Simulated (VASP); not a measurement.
```
WC
1.0
    2.84426     0.00000     0.00000
   -1.42213     2.46320     0.00000
    0.00000     0.00000     2.76902
W C
1 1
Cartesian
  0.00000   0.00000   0.00000
  1.42213   0.82107   1.38451
```

These are PBE GGA, VASP's PBE PAW potentials (set 64) (plane waves; VASP) values and carry that method's errors. Numerical set-up: 400 eV cut-off, 9×9×8 Γ-centred mesh, Fermi-Dirac smearing of 0.10 eV, potentials W_sv C.

At this cut-off the stress carries a Pulay error, which pulls relaxed volumes low. Energy and stress use the plane-wave basis of the starting cell.

Task: The ions, cell shape and volume are relaxed. What does this cell relax into?

Result: 
```
WC
1.0
    2.92023     0.00000     0.00000
   -1.46011     2.52899     0.00000
    0.00000     0.00000     2.84486
W C
1 1
Direct
  0.00000   0.00000   0.00000
  0.66667   0.33333   0.50000
```
Space group P-6m2 (187), at a tolerance of 0.03 Å.

Task: How do energy and volume change from the first to the last step?

Result: The energy (σ→0) changes by -89.0 meV/atom and the volume by +8.3 %, in 10 ionic steps.

```tsv
step	E(σ→0) (eV)	max force (eV/Å)	pressure (GPa)	volume (Å³)
1	-22.2611	0.000	37.91	19.40
2	-21.1823	0.000	-58.21	26.58
3	-22.4372	0.000	-3.01	21.16
4	-22.4388	0.000	-0.22	21.01
5	-22.4388	0.000	0.44	20.98
6	-22.4387	0.000	0.30	21.00
7	-22.4391	0.000	0.34	20.99
8	-22.4391	0.000	0.35	20.99
9	-22.4390	0.000	-0.65	21.04
10	-22.4391	0.000	0.00	21.01
```

The structure comes from a computed database's WC entry, with the starting cell compressed on purpose, so the changes in energy and volume mostly undo that compression; how it stands against other phases isn't given here. This run relaxes it. Symmetry was kept, so distortions that lower it aren't found. The run is one of a series of settings (EDIFFG = -0.01, IBRION = 2, ISIF = 3, NSW = 50 against the base run), some of them coarse on purpose.
